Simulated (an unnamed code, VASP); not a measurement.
# Cd4Ag2Au10N: VASP beside the unnamed code

Wanted: the spread between two codes on one cell, functional and k mesh. The structure shown is the end of the VASP relaxation below.

Calculated with the unnamed code; plane waves, with VASP 6.6.1 beside it; single point at PBE.

**1. Starting point**

The cell holds 17 atoms: 10 Au, 4 Cd, 2 Ag and 1 N. Cell: a = 5.839 Å, b = 5.839 Å, c = 8.672 Å, α = 90.0°, β = 90.0°, γ = 90.4°. It derives from Cd2AgAu5. As first built, before any earlier steps moved the atoms (in the runner's words): sites of the CdAu3 structure (space group 123) filled with other elements, volume scaled by an estimate. Nearest the centre at fractional (0.000, 0.250, 0.000): N17 at 1.46 Å, Au6 at 1.55 Å, Au3 at 1.56 Å, Au10 at 2.64 Å, Au8 at 2.65 Å, Cd13 at 2.75 Å, Cd11 at 2.76 Å, Au5 at 3.22 Å.

**2. VASP: relaxation, PBE**

This run makes the geometry at which the two programs are then compared.

Lines of VASP's logs that name or quote its potential files are left out.

The input, INCAR:

```
SYSTEM = Cd4Ag2Au10N
PREC = Normal
ENCUT = 400
EDIFF = 1E-05
NELM = 120
ISMEAR = 1
SIGMA = 0.15
LREAL = Auto
ALGO = Fast
GGA = PE
NBANDS = 114
LORBIT = 11
LWAVE = .FALSE.
LCHARG = .FALSE.
NCORE = 3
IBRION = 2
NSW = 60
ISIF = 2
EDIFFG = -0.05
POTIM = 0.4
MAXMIX = 40
ISYM = 0
```

The input, POSCAR:

```
Cd4Ag2Au10N
1.0
    4.1439818226      4.1138546872      0.0000000000
   -4.1439818226      4.1138546872      0.0000000000
    0.0000000000      0.0000000000      8.6723969482
Au Cd Ag N
10 4 2 1
Direct
    0.2528311401      0.2511632554      0.5007620432
    0.7490560501      0.7553454465      0.5010294145
    0.2501168456      0.2527083301      0.0008407650
    0.7507788714      0.7493593068      0.0012608117
    0.2478268315      0.7513811622     -0.0011118479
    0.7515416555      0.2486514584     -0.0006744543
    0.4974879615      0.0012616675      0.2523244504
    0.0024805557      0.5038106914      0.2546273481
    0.4888657581      0.0019505765      0.7472912731
   -0.0004994781      0.5015381293      0.7481955076
    0.0024075257     -0.0078137486      0.2486047901
    0.5065015020      0.4966425225      0.2510047457
   -0.0052465263     -0.0027657897      0.7509105913
    0.4972796061      0.4967534741      0.7489487544
    0.2475296368      0.7478773394      0.4997733730
    0.7503169171      0.2498560897      0.4988324066
    0.0035990538      0.0007334617      0.0007399299
```

The input, KPOINTS:

```
Automatic mesh
0
Gamma
3 3 2
0 0 0
```

The projector-augmented-wave data sets are Au, Cd, Ag and N (PBE family, release 64).

Started as:

```console
> mpirun -np 3 vasp_std
```

Numbers of over 12 decimals in the logs are rounded to 6 here.

What it wrote:

```text
[banner, memory and clock lines left out]
running    3 mpi-ranks, on    1 nodes
 distrk:  each k-point on    3 cores,    1 groups
 distr:  one band on    3 cores,    1 groups

 POSCAR found type information on POSCAR AuCdAgN
 POSCAR found :  4 types and      17 ions
 LDA part: xc-table for (Slater+PW92), standard interpolation
 POSCAR, INCAR and KPOINTS ok, starting setup
 FFT: planning ... GRIDC
 FFT: planning ... GRID_SOFT
 FFT: planning ... GRID
 WAVECAR not read
 entering main loop
       N       E                     dE             d eps       ncg     rms          rms(c)
DAV:   1     0.123484638683E+04    0.12348E+04   -0.82028E+04  2280   0.131E+03
DAV:   2     0.456141884882E+01   -0.12303E+04   -0.11727E+04  2404   0.353E+02
DAV:   3    -0.508743276717E+02   -0.55436E+02   -0.54270E+02  2518   0.791E+01
DAV:   4    -0.515171646906E+02   -0.64284E+00   -0.64113E+00  2464   0.830E+00
DAV:   5    -0.515225202121E+02   -0.53555E-02   -0.53540E-02  2440   0.746E-01    0.347E+01
RMM:   6    -0.468539196134E+02    0.46686E+01   -0.16960E+01  2280   0.117E+01    0.225E+01
RMM:   7    -0.465600159098E+02    0.29390E+00   -0.37003E+00  2280   0.426E+00    0.160E+01
RMM:   8    -0.458596461713E+02    0.70037E+00   -0.94757E-01  2280   0.268E+00    0.354E+00
RMM:   9    -0.458126404963E+02    0.47006E-01   -0.24457E-01  2281   0.142E+00    0.739E-01
RMM:  10    -0.458064820349E+02    0.61585E-02   -0.18805E-02  2280   0.423E-01    0.318E-01
RMM:  11    -0.458058063669E+02    0.67567E-03   -0.33365E-03  2280   0.148E-01    0.141E-01
RMM:  12    -0.458057934300E+02    0.12937E-04   -0.43335E-04  2282   0.622E-02    0.556E-02
RMM:  13    -0.458057985424E+02   -0.51124E-05   -0.83363E-05  1830   0.245E-02
   1 F= -.45805799E+02 E0= -.45802117E+02  d E =-.458058E+02
[... from here on, the cycles between the ionic steps are left out ...]
   2 F= -.46849411E+02 E0= -.46844483E+02  d E =-.104361E+01
   3 F= -.46884910E+02 E0= -.46880727E+02  d E =-.107911E+01
   4 F= -.46885053E+02 E0= -.46880775E+02  d E =-.107925E+01
   5 F= -.46929751E+02 E0= -.46925371E+02  d E =-.446980E-01
   6 F= -.46960518E+02 E0= -.46956014E+02  d E =-.754653E-01
   7 F= -.46960538E+02 E0= -.46956031E+02  d E =-.754851E-01
   8 F= -.46963469E+02 E0= -.46959118E+02  d E =-.293068E-02
   9 F= -.46963642E+02 E0= -.46959348E+02  d E =-.310381E-02
  10 F= -.46963637E+02 E0= -.46959329E+02  d E =-.309940E-02
  11 F= -.46963644E+02 E0= -.46959342E+02  d E =-.310566E-02
 curvature:  -0.36 expect dE=-0.286E-03 dE for cont linesearch -0.403E-06
 trial: gam= 0.23696 g(F)=  0.784E-03 g(S)=  0.000E+00 ort =-0.644E-04 (trialstep = 0.151E+01)
 search vector abs. value=  0.965E-03
 bond charge predicted
       N       E                     dE             d eps       ncg     rms          rms(c)
DAV:   1    -0.469642196614E+02   -0.57855E-03   -0.61347E-01  2288   0.211E+00    0.621E-02
RMM:   2    -0.469645862782E+02   -0.36662E-03   -0.36557E-03  2280   0.235E-01    0.294E-02
RMM:   3    -0.469646321201E+02   -0.45842E-04   -0.51350E-04  2280   0.804E-02    0.175E-02
RMM:   4    -0.469646432267E+02   -0.11107E-04   -0.11525E-04  2272   0.328E-02    0.224E-02
RMM:   5    -0.469646514639E+02   -0.82372E-05   -0.36672E-05  1556   0.196E-02
  12 F= -.46964651E+02 E0= -.46960302E+02  d E =-.100796E-02
 trial-energy change:   -0.001008  1 .order   -0.000910   -0.001162   -0.000659
 step:   2.2375(harm=  3.4863)  dis= 0.00403  next Energy=   -46.964821 (dE=-0.118E-02)
 reached required accuracy - stopping structural energy minimisation
```

Parts of OUTCAR (step 2):

```text
ion  position               nearest neighbor table
   1  0.253  0.251  0.501-  15 2.90  16 2.91  16 2.93   9 2.94  15 2.94  14 2.95   7 2.97   8 2.98
                            12 2.98  10 2.99  13 3.02  11 3.03
   2  0.749  0.755  0.501-  16 2.89  15 2.91  15 2.93  16 2.95  13 2.95  11 2.98   7 2.98   8 2.99
                            12 2.99  10 2.99   9 3.00  14 3.01
   3  0.250  0.253  0.001-  17 2.05   6 2.91   5 2.91   5 2.93   6 2.93  14 2.98  12 2.99   9 2.99
                            11 3.00   7 3.00  10 3.01  13 3.02   8 3.02
   4  0.751  0.749  0.001-  17 2.07   5 2.90   6 2.92   6 2.92   5 2.94  11 2.96  13 2.97  12 2.98
                            10 3.01   8 3.01  14 3.02   7 3.02   9 3.07
   5  0.248  0.751  0.999-  17 2.05   4 2.90   3 2.91   3 2.93   4 2.94  11 2.96   9 2.98  13 2.98
                            10 2.99   8 3.01   7 3.01  14 3.01  12 3.05
   6  0.752  0.249  0.999-  17 2.07   3 2.91   4 2.92   4 2.92   3 2.93  13 2.97  12 2.99  10 3.00
                            14 3.01   7 3.01  11 3.02   9 3.03   8 3.04
   7  0.497  0.001  0.252-  11 2.89  12 2.89  12 2.95  11 2.95  16 2.97   1 2.97  15 2.98   2 2.98
                             3 3.00   5 3.01   6 3.01   4 3.02
   8  0.002  0.504  0.255-  11 2.85  12 2.90  15 2.93  12 2.94  16 2.97   1 2.98  11 2.99   2 2.99
                             5 3.01   4 3.01   3 3.02   6 3.04
   9  0.489  0.002  0.747-  13 2.89  14 2.89   1 2.94  14 2.95  13 2.95  15 2.96   5 2.98   3 2.99
                             2 3.00  16 3.01   6 3.03   4 3.07
  10  1.000  0.502  0.748-  13 2.89  14 2.91  14 2.93  13 2.94  15 2.96  16 2.99   5 2.99   2 2.99
                             1 2.99   6 3.00   4 3.01   3 3.01
  11  0.002  0.992  0.249-  17 2.15   8 2.85   7 2.89   7 2.95   4 2.96   5 2.96  15 2.98   2 2.98
                             8 2.99   3 3.00   6 3.02  16 3.03   1 3.03
  12  0.507  0.497  0.251-   7 2.89   8 2.90   8 2.94   7 2.95  16 2.96   4 2.98   1 2.98   6 2.99
                             3 2.99   2 2.99  15 3.02   5 3.05
  13  0.995  0.997  0.751-  17 2.17   9 2.89  10 2.89  10 2.94   2 2.95   9 2.95   4 2.97   6 2.97
                             5 2.98  16 3.00  15 3.01   3 3.02   1 3.02
  14  0.497  0.497  0.749-   9 2.89  10 2.91  10 2.93   1 2.95   9 2.95   3 2.98  15 3.00  16 3.00
                             2 3.01   6 3.01   5 3.01   4 3.02
  15  0.248  0.748  0.500-   1 2.90   2 2.91   8 2.93   2 2.93   1 2.94   9 2.96  10 2.96  11 2.98
                             7 2.98  14 3.00  13 3.01  12 3.02
  16  0.750  0.250  0.499-   2 2.89   1 2.91   1 2.93   2 2.95  12 2.96   8 2.97   7 2.97  10 2.99
                            14 3.00  13 3.00   9 3.01  11 3.03
  17  0.004  0.001  0.001-   5 2.05   3 2.05   6 2.07   4 2.07  11 2.15  13 2.17

 Found     10 irreducible k-points:

   k-points           NKPTS =     10   k-points in BZ     NKDIM =     10   number of bands    NBANDS=    114

   dimension x,y,z NGX =    30 NGY =   30 NGZ =   42
   dimension x,y,z NGXF=    60 NGYF=   60 NGZF=   84

   ENCUT  =  400.0 eV  29.40 Ry    5.42 a.u.   9.52  9.52 14.14*2*pi/ulx,y,z

   NELECT =     185.0000    total number of electrons

 k-points in reciprocal lattice and weights: Automatic mesh
   0.00000000  0.00000000  0.00000000       0.056
   0.33333333 -0.00000000  0.00000000       0.111
  -0.00000000  0.33333333  0.00000000       0.111
   0.33333333  0.33333333  0.00000000       0.111
  -0.33333333  0.33333333  0.00000000       0.111
   0.00000000  0.00000000  0.50000000       0.056
   0.33333333 -0.00000000  0.50000000       0.111
  -0.00000000  0.33333333  0.50000000       0.111
   0.33333333  0.33333333  0.50000000       0.111
  -0.33333333  0.33333333  0.50000000       0.111

 average (electrostatic) potential at core
       1 -66.2859       2 -66.2934       3 -66.3661       4 -66.3643       5 -66.3534
       6 -66.3560       7 -66.2413       8 -66.2400       9 -66.2422      10 -66.2401
      11 -34.5809      12 -34.5740      13 -34.5817      14 -34.5738      15 -71.8438
      16 -71.8517      17 -62.1493

 E-fermi :   7.5454

 k-point     1 :       0.0000    0.0000    0.0000
  band No.  band energies     occupation
    ...
     90       5.9812      2.00000
     91       6.0086      2.00000
     92       6.6054      2.00000
     93       7.0678      2.00006
     94       7.4111      2.02097
     95       8.2787     -0.00000
     96       8.4172     -0.00000
     97       8.6894     -0.00000
     98       8.7116     -0.00000
     99       9.2787     -0.00000
    ...

 k-point     2 :       0.3333   -0.0000    0.0000
  band No.  band energies     occupation
    ...
     89       6.2289      2.00000
     90       6.3132      2.00000
     91       6.4700      2.00000
     92       7.1370      2.00081
     93       7.5778      0.64289
     94       7.8451     -0.01607
     95       8.2024     -0.00000
     96       8.7993     -0.00000
     97       9.0679     -0.00000
     98       9.5247     -0.00000
    ...

 k-point     3 :      -0.0000    0.3333    0.0000
  band No.  band energies     occupation
    ...
     89       6.2283      2.00000
     90       6.3131      2.00000
     91       6.4703      2.00000
     92       7.1393      2.00087
     93       7.5778      0.64300
     94       7.8402     -0.01784
     95       8.1955     -0.00000
     96       8.8086     -0.00000
     97       9.0667     -0.00000
     98       9.5291     -0.00000
    ...

  Total       12.3855821     11.4038983      5.7074085     -0.0078378      0.0612744      0.0812995
  in kB       67.1105924     61.7913927     30.9252774     -0.0424686      0.3320118      0.4405167
  external PRESSURE =      53.2757542 kB  Pullay stress =       0.0000000 kB

  energy-cutoff  :      400.00
  volume of cell :      295.69
      direct lattice vectors                 reciprocal lattice vectors
     4.143981823  4.113854687  0.000000000     0.120656900  0.121540511  0.000000000
    -4.143981823  4.113854687  0.000000000    -0.120656900  0.121540511  0.000000000
     0.000000000  0.000000000  8.672396948     0.000000000  0.000000000  0.115308375

 POSITION                                       TOTAL-FORCE (eV/Angst)
 -----------------------------------------------------------------------------------
      0.00422      2.08726      4.33767        -0.001510     -0.002246      0.000191
     -0.01421      6.13380      4.34060         0.018770     -0.008349     -0.008062
     -0.00254      2.19585      0.01063         0.004231     -0.029888     -0.002051
      0.00329      6.04085      0.00534         0.001006     -0.001824     -0.000960
     -1.94687      4.11805      8.66637        -0.014862      0.005396      0.005282
      1.94810      4.11328      8.66745         0.012142      0.005186      0.002735
     -2.07083      6.16971      2.20670        -0.006887      0.001696     -0.014106
     -2.05456      2.06415      2.21624        -0.015206     -0.005267     -0.031522
      2.04797      2.03491      6.46356         0.021918      0.021667      0.018127
      2.06937      6.16571      6.46625         0.003504      0.004776      0.016505
     -4.13629      4.10639      2.33428        -0.010999      0.012443     -0.021540
      0.01138      4.12566      2.23824        -0.017394     -0.011457     -0.011110
     -0.02182      8.20411      6.34285         0.018804      0.020804      0.015661
     -0.00057      4.10916      6.43702        -0.001797      0.003728      0.013771
     -2.05271      4.10495      4.34036        -0.016638     -0.002029      0.004880
      2.04900      4.12057      4.33254         0.004014     -0.013898      0.008214
     -0.00002      0.00542      0.00223         0.000904     -0.000739      0.003984
 -----------------------------------------------------------------------------------
    total drift:                               -0.006272     -0.017464      0.013256

  FREE ENERGIE OF THE ION-ELECTRON SYSTEM (eV)
  ---------------------------------------------------
  free  energy   TOTEN  =       -46.9646514639 eV

  energy  without entropy=      -46.9516023528  energy(sigma->0) =      -46.96030176

 reached required accuracy - stopping structural energy minimisation

 total charge
# of ion       s       p       d       tot
------------------------------------------
    1        0.581   0.332   8.745   9.658
    2        0.582   0.333   8.745   9.660
    3        0.566   0.358   8.738   9.662
    4        0.565   0.356   8.739   9.660
    5        0.561   0.356   8.742   9.659
    6        0.561   0.356   8.742   9.659
    7        0.583   0.299   8.755   9.636
    8        0.583   0.298   8.755   9.637
    9        0.583   0.299   8.755   9.637
   10        0.583   0.298   8.755   9.636
   11        0.442   0.322   9.542  10.306
   12        0.450   0.344   9.522  10.315
   13        0.442   0.322   9.542  10.306
   14        0.450   0.344   9.522  10.315
   15        0.378   0.313   9.179   9.871
   16        0.378   0.313   9.179   9.871
   17        1.312   2.228   0.000   3.540
--------------------------------------------------
tot          9.599   7.472 143.956 161.027

[... 3 further parts left out ...]
```

(Continued in part 2 of 2.)

[Lines on the potential files, build, host, timing and source positions are cut from VASP's logs without a mark.]

[Logs are printed without paths, hosts, clocks, repeated set-up lines and the standing remarks that a program may print on its own settings, such as how far it seeks lower states.]

[Hosts, paths, dates, database ids (printed as entryN), source tags and the programs' standing remarks are cut or masked in the printed files.]
